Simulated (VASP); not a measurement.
These are PBEsol GGA, VASP's PBE PAW potentials (set 64) (plane waves; VASP 6.6.1) values and carry that method's errors.

Input for VASP

### KPOINTS
```
kpoints
0
Gamma
7 7 3
0 0 0
```

**POSCAR**
```
Cl
1
    3.3683696572    -1.9572798745     0.0000000000
    3.3683696572     1.9572798745     0.0000000000
    0.0000000000     0.0000000000     8.0203533782
Cl
4
Direct
  0.8743244333   0.1256755667   0.6099346212
  0.1256755667   0.8743244333   0.3900653788
  0.6256755667   0.3743244333   0.1099346212
  0.3743244333   0.6256755667   0.8900653788
```

INCAR:
```
# general
SYSTEM   = Cl
PREC     = Accurate
ENCUT    = 400   # plane-wave cut-off (eV)
LREAL    = F   # projection in real space or not
LASPH    = T

# electronic loop
EDIFF    = 1E-8   # SCF stop (eV)
NELM     = 100
ALGO     = Normal   # blocked Davidson

# smearing
ISMEAR   = 0
SIGMA    = 0.01   # width (eV)

# functional
GGA      = PS

# ions
IBRION   = 8
NSW      = 1   # most ionic steps

# output
LWAVE    = F
LCHARG   = F

# other
LEPSILON = T
```

POTCAR, in this order: Cl (PBE.64 set). Program: vasp_std.

The run wrote:

File OSZICAR:
```
...
  Direction:   2
       N       E                     dE             d eps       ncg     rms          rms(c)
RMM:   1    -0.950744334442E+00   -0.95074E+00   -0.45380E+00  2218   0.502E+00
RMM:   2    -0.106495165170E+01   -0.11421E+00   -0.28383E-02  1901   0.102E+00    0.392E+00
RMM:   3    -0.864288878091E+00    0.20066E+00   -0.50067E-01  1911   0.289E+00    0.196E+00
RMM:   4    -0.869049503347E+00   -0.47606E-02   -0.50982E-02  1905   0.104E+00    0.966E-01
RMM:   5    -0.890900769157E+00   -0.21851E-01   -0.96149E-03  1960   0.493E-01    0.160E-01
RMM:   6    -0.898105871635E+00   -0.72051E-02   -0.58255E-04  1917   0.144E-01    0.483E-02
RMM:   7    -0.900368796069E+00   -0.22629E-02   -0.16415E-04  1905   0.785E-02    0.196E-02
RMM:   8    -0.901017643454E+00   -0.64885E-03   -0.16474E-05  1876   0.245E-02    0.585E-03
RMM:   9    -0.901453842142E+00   -0.43620E-03   -0.39965E-06  1939   0.112E-02    0.444E-03
RMM:  10    -0.901467248320E+00   -0.13406E-04   -0.90701E-07  1913   0.557E-03    0.729E-04
RMM:  11    -0.901454792075E+00    0.12456E-04   -0.37913E-07  1975   0.138E-03    0.330E-04
RMM:  12    -0.901441676796E+00    0.13115E-04    0.84426E-07  1888   0.833E-04    0.276E-04
RMM:  13    -0.901437366943E+00    0.43099E-05    0.11182E-06  1928   0.458E-04    0.677E-05
RMM:  14    -0.901437075489E+00    0.29145E-06   -0.74987E-08  1334   0.262E-04    0.290E-05
RMM:  15    -0.901436428947E+00    0.64654E-06   -0.15246E-08   995   0.236E-04    0.842E-06
 Linear response to external field, progress :
  Direction:   3
       N       E                     dE             d eps       ncg     rms          rms(c)
RMM:   1    -0.171940133095E+01   -0.17194E+01   -0.10353E+01  2200   0.610E+00
RMM:   2    -0.191207493081E+01   -0.19267E+00   -0.45359E-02  1919   0.128E+00    0.629E+00
RMM:   3    -0.172340255167E+01    0.18867E+00   -0.37952E-01  1917   0.289E+00    0.363E+00
RMM:   4    -0.176325341836E+01   -0.39851E-01   -0.85353E-02  1920   0.157E+00    0.107E+00
RMM:   5    -0.178544499856E+01   -0.22192E-01   -0.27062E-03  1918   0.375E-01    0.157E-01
RMM:   6    -0.178848607193E+01   -0.30411E-02   -0.49400E-04  1923   0.132E-01    0.340E-02
RMM:   7    -0.178988897345E+01   -0.14029E-02   -0.44186E-05  1952   0.466E-02    0.103E-02
RMM:   8    -0.179082864982E+01   -0.93968E-03   -0.70516E-06  1846   0.166E-02    0.272E-03
RMM:   9    -0.179080145779E+01    0.27192E-04   -0.42243E-06  1972   0.450E-03    0.108E-03
RMM:  10    -0.179084617239E+01   -0.44715E-04   -0.91419E-06  1934   0.184E-03    0.321E-04
RMM:  11    -0.179085582173E+01   -0.96493E-05   -0.10440E-06  1918   0.769E-04    0.797E-05
RMM:  12    -0.179085505631E+01    0.76542E-06   -0.21786E-06  1658   0.330E-04    0.423E-05
RMM:  13    -0.179085325942E+01    0.17969E-05   -0.14180E-07  1538   0.276E-04    0.162E-05
RMM:  14    -0.179085314487E+01    0.11455E-06   -0.54225E-07   801   0.223E-04    0.597E-06
 Linear response DOF=           3
 Linear response progress:
  Degree of freedom:   1/  3
       N       E                     dE             d eps       ncg     rms          rms(c)
RMM:   1    -0.194441892710E+00   -0.19444E+00   -0.48462E-02  5132   0.282E+00
RMM:   2    -0.190439986921E+00    0.40019E-02   -0.46090E-03  4108   0.406E-01    0.150E-01
RMM:   3    -0.189949916570E+00    0.49007E-03   -0.32102E-04  4108   0.993E-02    0.847E-02
RMM:   4    -0.189872880663E+00    0.77036E-04   -0.13214E-04  4366   0.662E-02    0.137E-02
RMM:   5    -0.189985505746E+00   -0.11263E-03   -0.37091E-06  4500   0.125E-02    0.422E-03
RMM:   6    -0.190034899704E+00   -0.49394E-04   -0.92413E-07  4178   0.469E-03    0.110E-03
RMM:   7    -0.190029449100E+00    0.54506E-05   -0.66434E-08  4401   0.145E-03    0.314E-04
RMM:   8    -0.190029244190E+00    0.20491E-06   -0.32067E-08  4397   0.516E-04    0.120E-04
RMM:   9    -0.190029168449E+00    0.75740E-07   -0.33739E-08  4300   0.257E-04    0.226E-05
RMM:  10    -0.190029145443E+00    0.23006E-07    0.81957E-08  4462   0.152E-04    0.103E-05
RMM:  11    -0.190029255733E+00   -0.11029E-06   -0.10297E-08  4634   0.117E-04    0.296E-06
RMM:  12    -0.190029279508E+00   -0.23774E-07    0.18740E-07  4702   0.107E-04    0.970E-07
RMM:  13    -0.190029266539E+00    0.12969E-07    0.16402E-07  4129   0.102E-04    0.341E-07
RMM:  14    -0.190029264735E+00    0.18033E-08    0.12524E-07  2940   0.101E-04    0.670E-08
 Linear response progress:
  Degree of freedom:   2/  3
       N       E                     dE             d eps       ncg     rms          rms(c)
RMM:   1    -0.192197191707E+00   -0.19220E+00   -0.45621E-02  3410   0.287E+00
RMM:   2    -0.187495112153E+00    0.47021E-02   -0.50527E-03  2455   0.448E-01    0.298E-01
RMM:   3    -0.187247862951E+00    0.24725E-03   -0.28584E-04  2623   0.103E-01    0.176E-01
RMM:   4    -0.187310206049E+00   -0.62343E-04   -0.14218E-04  2647   0.725E-02    0.308E-02
RMM:   5    -0.187325558559E+00   -0.15353E-04   -0.13663E-05  2636   0.187E-02    0.630E-03
RMM:   6    -0.187320147821E+00    0.54107E-05   -0.25677E-06  2709   0.677E-03    0.318E-03
RMM:   7    -0.187321553764E+00   -0.14059E-05   -0.46720E-07  2670   0.261E-03    0.931E-04
RMM:   8    -0.187320220035E+00    0.13337E-05   -0.16392E-07  2680   0.100E-03    0.339E-04
RMM:   9    -0.187320281692E+00   -0.61657E-07   -0.43219E-09  2587   0.797E-04    0.109E-04
RMM:  10    -0.187320346400E+00   -0.64708E-07   -0.12105E-07  2769   0.230E-04    0.420E-05
RMM:  11    -0.187320388285E+00   -0.41885E-07    0.13703E-08  2781   0.158E-04    0.151E-05
RMM:  12    -0.187320388116E+00    0.16886E-09   -0.17654E-07  2917   0.112E-04    0.509E-06
RMM:  13    -0.187320385942E+00    0.21738E-08   -0.22080E-07  2929   0.991E-05    0.140E-06
RMM:  14    -0.187320386128E+00   -0.18592E-09   -0.19800E-07  2898   0.950E-05    0.610E-07
RMM:  15    -0.187320385901E+00    0.22685E-09   -0.18153E-07  2117   0.930E-05    0.310E-07
RMM:  16    -0.187320385281E+00    0.61992E-09   -0.17631E-07  1914   0.929E-05    0.792E-08
 Linear response progress:
  Degree of freedom:   3/  3
       N       E                     dE             d eps       ncg     rms          rms(c)
RMM:   1    -0.218809401612E+00   -0.21881E+00   -0.47746E-02  3361   0.291E+00
RMM:   2    -0.210856260812E+00    0.79531E-02   -0.61452E-03  2472   0.512E-01    0.510E-01
RMM:   3    -0.211009163711E+00   -0.15290E-03   -0.50363E-04  2633   0.125E-01    0.301E-01
RMM:   4    -0.211376220102E+00   -0.36706E-03   -0.33135E-04  2642   0.952E-02    0.376E-02
RMM:   5    -0.211227600299E+00    0.14862E-03   -0.13507E-05  2634   0.247E-02    0.835E-03
RMM:   6    -0.211179816411E+00    0.47784E-04    0.24370E-06  2688   0.114E-02    0.358E-03
RMM:   7    -0.211205450057E+00   -0.25634E-04    0.33764E-07  2637   0.422E-03    0.139E-03
RMM:   8    -0.211204353056E+00    0.10970E-05    0.11944E-07  2617   0.205E-03    0.565E-04
RMM:   9    -0.211208065500E+00   -0.37124E-05   -0.43053E-07  2602   0.116E-03    0.166E-04
RMM:  10    -0.211208408163E+00   -0.34266E-06   -0.20731E-08  2726   0.310E-04    0.733E-05
RMM:  11    -0.211208375352E+00    0.32811E-07    0.69469E-09  2746   0.195E-04    0.165E-05
RMM:  12    -0.211208414174E+00   -0.38823E-07   -0.24413E-08  2879   0.118E-04    0.697E-06
RMM:  13    -0.211208401750E+00    0.12424E-07   -0.85003E-08  2826   0.104E-04    0.296E-06
RMM:  14    -0.211208402033E+00   -0.28255E-09   -0.11555E-07  2968   0.995E-05    0.102E-06
RMM:  15    -0.211208402544E+00   -0.51100E-09   -0.80759E-08  2561   0.960E-05    0.305E-07
 Linear response finished
```

### OUTCAR
```
------------------------ aborting loop because EDIFF is reached ----------------------------------------

 HEAD OF MICROSCOPIC STATIC DIELECTRIC TENSOR (INDEPENDENT PARTICLE, excluding Hartree and local field effects)
 ------------------------------------------------------
           2.629739     0.000000     0.000000
           0.000000     4.648548     0.000000
           0.000000    -0.000000     7.553455
 ------------------------------------------------------

 MACROSCOPIC STATIC DIELECTRIC TENSOR (including local field effects in DFT)
 ------------------------------------------------------
           2.287443     0.000000     0.000000
           0.000000     3.865677     0.000000
           0.000000    -0.000000     6.744260
 ------------------------------------------------------

 PIEZOELECTRIC TENSOR (including local field effects)  for field in x, y, z        (e  Angst)
          XX          YY          ZZ          XY          YZ          ZX
  --------------------------------------------------------------------------------
  x     0.00000     0.00000     0.00000     0.00000     0.00000     0.00000
  y     0.00000     0.00000     0.00000     0.00000     0.00000     0.00000
  z     0.00000     0.00000     0.00000     0.00000     0.00000     0.00000

 PIEZOELECTRIC TENSOR (including local field effects)  for field in x, y, z        (C/m^2)
          XX          YY          ZZ          XY          YZ          ZX
  --------------------------------------------------------------------------------
  x     0.00000     0.00000     0.00000     0.00000     0.00000     0.00000
  y     0.00000     0.00000     0.00000     0.00000     0.00000     0.00000
  z     0.00000     0.00000     0.00000     0.00000     0.00000     0.00000

 BORN EFFECTIVE CHARGES (including local field effects) (in |e|, cummulative output)
 ---------------------------------------------------------------------------------
 ion    1
    1     0.00000     0.00000     0.00000
    2     0.00000     0.00000     0.54119
    3     0.00000     0.86372     0.00000
 ion    2
    1     0.00000     0.00000     0.00000
    2     0.00000     0.00000     0.54119
    3     0.00000     0.86372     0.00000
 ion    3
    1     0.00000     0.00000     0.00000
    2     0.00000     0.00000    -0.54119
    3     0.00000    -0.86372     0.00000
 ion    4
    1     0.00000     0.00000     0.00000
    2     0.00000     0.00000    -0.54119
    3     0.00000    -0.86372     0.00000

   1 f  =   14.254512 THz    89.563739 2PiTHz  475.479335 cm-1    58.951898 meV
             X         Y         Z           dx          dy          dz
      3.368370 -1.465315  4.891891    -0.000000   -0.231718   -0.443065
      3.368370  1.465315  3.128462     0.000000    0.231718    0.443065
      3.368370 -0.491965  0.881715    -0.000000   -0.231718    0.443065
      3.368370  0.491965  7.138639     0.000000    0.231718   -0.443065

   2 f  =   13.678663 THz    85.945572 2PiTHz  456.271072 cm-1    56.570378 meV
             X         Y         Z           dx          dy          dz
      3.368370 -1.465315  4.891891    -0.000000   -0.239159   -0.439093
      3.368370  1.465315  3.128462     0.000000    0.239159    0.439093
      3.368370 -0.491965  0.881715    -0.000000    0.239159   -0.439093
      3.368370  0.491965  7.138639     0.000000   -0.239159    0.439093

   3 f  =    5.023440 THz    31.563206 2PiTHz  167.563929 cm-1    20.775270 meV
             X         Y         Z           dx          dy          dz
      3.368370 -1.465315  4.891891     0.000000    0.443065   -0.231718
      3.368370  1.465315  3.128462    -0.000000   -0.443065    0.231718
      3.368370 -0.491965  0.881715    -0.000000    0.443065    0.231718
      3.368370  0.491965  7.138639    -0.000000   -0.443065   -0.231718

   4 f  =    4.176771 THz    26.243429 2PiTHz  139.322099 cm-1    17.273731 meV
             X         Y         Z           dx          dy          dz
      3.368370 -1.465315  4.891891     0.000000   -0.439093    0.239159
      3.368370  1.465315  3.128462    -0.000000    0.439093   -0.239159
      3.368370 -0.491965  0.881715     0.000000    0.439093    0.239159
      3.368370  0.491965  7.138639    -0.000000   -0.439093   -0.239159

   5 f  =    3.375367 THz    21.208053 2PiTHz  112.590108 cm-1    13.959388 meV
             X         Y         Z           dx          dy          dz
      3.368370 -1.465315  4.891891    -0.500000    0.000000    0.000000
      3.368370  1.465315  3.128462     0.500000   -0.000000    0.000000
      3.368370 -0.491965  0.881715    -0.500000    0.000000   -0.000000
      3.368370  0.491965  7.138639     0.500000   -0.000000   -0.000000

   6 f  =    3.316803 THz    20.840089 2PiTHz  110.636647 cm-1    13.717190 meV
             X         Y         Z           dx          dy          dz
      3.368370 -1.465315  4.891891     0.000000    0.000784    0.499999
      3.368370  1.465315  3.128462    -0.000000    0.000784    0.499999
      3.368370 -0.491965  0.881715     0.000000    0.000784   -0.499999
      3.368370  0.491965  7.138639    -0.000000    0.000784   -0.499999

   7 f  =    2.182670 THz    13.714123 2PiTHz   72.806049 cm-1     9.026796 meV
             X         Y         Z           dx          dy          dz
      3.368370 -1.465315  4.891891     0.500000    0.000000   -0.000000
      3.368370  1.465315  3.128462    -0.500000    0.000000   -0.000000
      3.368370 -0.491965  0.881715    -0.500000    0.000000    0.000000
      3.368370  0.491965  7.138639     0.500000   -0.000000   -0.000000

   8 f  =    1.538709 THz     9.667991 2PiTHz   51.325792 cm-1     6.363584 meV
             X         Y         Z           dx          dy          dz
      3.368370 -1.465315  4.891891    -0.500000    0.000000   -0.000000
      3.368370  1.465315  3.128462    -0.500000    0.000000   -0.000000
      3.368370 -0.491965  0.881715     0.500000    0.000000   -0.000000
      3.368370  0.491965  7.138639     0.500000    0.000000   -0.000000

   9 f  =    0.572168 THz     3.595040 2PiTHz   19.085485 cm-1     2.366297 meV
             X         Y         Z           dx          dy          dz
      3.368370 -1.465315  4.891891     0.000000    0.496965   -0.055008
      3.368370  1.465315  3.128462     0.000000    0.496965   -0.055008
      3.368370 -0.491965  0.881715     0.000000   -0.496965   -0.055008
...
```
(Selected blocks of OUTCAR.)

The dielectric response may not be converged in the k-mesh; for small gaps it tends to come out too large.

The structure comes from a computed database's Cl entry (Cmce); how it stands against other phases isn't given here. It was relaxed first, which changed the volume by -6 %. The crystal is built of Cl2 molecules, and PBEsol lacks the long-range dispersion that helps bind them, so the packing, the soft lattice modes and the dielectric response can be well off.
